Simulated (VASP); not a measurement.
Set up this calculation in VASP 6.6.1, as the native input.

```
Task                   : single point
Functional             : PBE
Potentials or basis    : VASP PAW PBE potentials, release 64 (Zn, Ag)
Cutoff                 : 520 eV
k mesh                 : 5 × 5 × 1
Occupations            : fermi-dirac, width 0.1 eV
Spin                   : no spin polarisation
Dipole correction      : no
Further INCAR settings : ALGO = Normal; EDIFF = 1e-06; NBANDS = 44
```

The structure of ZnAg lies in POSCAR:

```
ZnAg
1.0
   -3.0165140000      0.0000000000      0.0000000000
   -0.0184300000      3.0949690000      0.0000000000
    0.0000000000      0.0000000000    -19.6516030000
Zn Ag
3 3
Direct
    0.3682427479      0.4209764298      0.9580798574
    0.5070661608      0.4240275105      0.8021929305
    0.4601420295      0.3423833971      0.6648607241
    0.9737643183      0.8974118965      0.8761720354
    0.0309230059      0.8447813209      0.7289999192
    0.0146755960      0.7909853055      0.5831496291
```

The cell was built by a generator and needn't be a form met in nature.

These files were run (other wordings do the same):

INCAR

```
PREC = Accurate
ENCUT = 520
EDIFF = 1E-6
ISMEAR = -1
SIGMA = 0.1
LREAL = False
LASPH = True
NELM = 100
ALGO = Normal
ISIF = 2
LWAVE = False
LCHARG = False
GGA = PE
NBANDS = 44
```

KPOINTS

```
Automatic mesh
0
Gamma
  5 5 1
```

Potentials or basis: VASP PAW PBE potentials, release 64 (Zn, Ag).

Command:

```console
$ cat potpaw_PBE.64/Zn/POTCAR potpaw_PBE.64/Ag/POTCAR > POTCAR
$ mpirun -np 1 vasp_std > vasp.out
```

It gave:

- Largest force: 2.603 eV/Å
- Band gap on the k mesh: none (metal or under the smearing width)

Caveat: the k mesh is coarse (spacing up to 0.42 Å⁻¹), so the values aren't converged.

Wall time 92 s on 1 thread of Intel(R) Xeon(R) Platinum 8259CL CPU @ 2.50GHz (Skylake/Cascade Lake), with other jobs on the host, peak memory 0.31 GiB.
